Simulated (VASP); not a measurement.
Method: PBE GGA, VASP's PBE PAW potentials (set 64) (plane waves; VASP 6.6.1).

VASP ran on this input.

KPOINTS:
```
kpoints
0
G
  10 10 10
```

### POSCAR
```
Yb
1
    0.0000000000     2.7400000000     2.7400000000
    2.7400000000     0.0000000000     2.7400000000
    2.7400000000     2.7400000000     0.0000000000
Yb
1
Direct
  0.0000000000   0.0000000000   0.0000000000
```

INCAR:
```
LMAXMIX = 6   ! l cut-off of mixed one-centre charges
EDIFF = 1E-6   ! SCF stop (eV)
LWAVE = .FALSE.
ENCUT = 400
LASPH = .TRUE.   ! aspherical one-centre terms
SIGMA = 0.05   ! width (eV)
LCHARG = .FALSE.
GGA = PE
NELM = 100   ! most electronic steps
ISIF = 2
LREAL = .FALSE.
PREC = Accurate
SYSTEM = Yb
ALGO = Normal
ISMEAR = 1   ! Methfessel-Paxton
```

POTCAR, in this order: Yb_2 (PBE.64 set). Program: vasp_std.

The 4f electrons are frozen in the core of this potential for divalent Yb, so the filled 4f levels are missing from the bands. A full 4f shell carries no magnetic moment.

**Question.** Predict the energy per atom (σ→0), band gap (on the k-mesh).

**Answer.** 
```yaml
energy per atom (σ→0): -1462 meV/atom
band gap (on the k-mesh): none (metal, semimetal or under 0.01 eV)
```

OSZICAR:
```
...
DAV:   4    -0.144863625258E+01   -0.71756E-04   -0.71750E-04  1024   0.163E-01
DAV:   5    -0.144863633099E+01   -0.78406E-07   -0.78389E-07  1032   0.473E-03    0.751E+00
DAV:   6    -0.145715391920E+01   -0.85176E-02   -0.11640E-03   912   0.319E-01    0.450E+00
DAV:   7    -0.146203691848E+01   -0.48830E-02   -0.25261E-03   936   0.495E-01    0.514E-02
DAV:   8    -0.146205065949E+01   -0.13741E-04   -0.59022E-05   864   0.746E-02    0.151E-02
DAV:   9    -0.146205362690E+01   -0.29674E-05   -0.64641E-06  1040   0.253E-02    0.349E-03
DAV:  10    -0.146205262831E+01    0.99859E-06   -0.24535E-06   792   0.124E-02
   1 F= -.14620526E+01 E0= -.14619176E+01  d E =-.404981E-03
```

The compound is Yb in the fcc structure. The cell was not relaxed at this level. The run is one of a series of settings (SIGMA = 0.05 against the base run), some of them coarse on purpose.
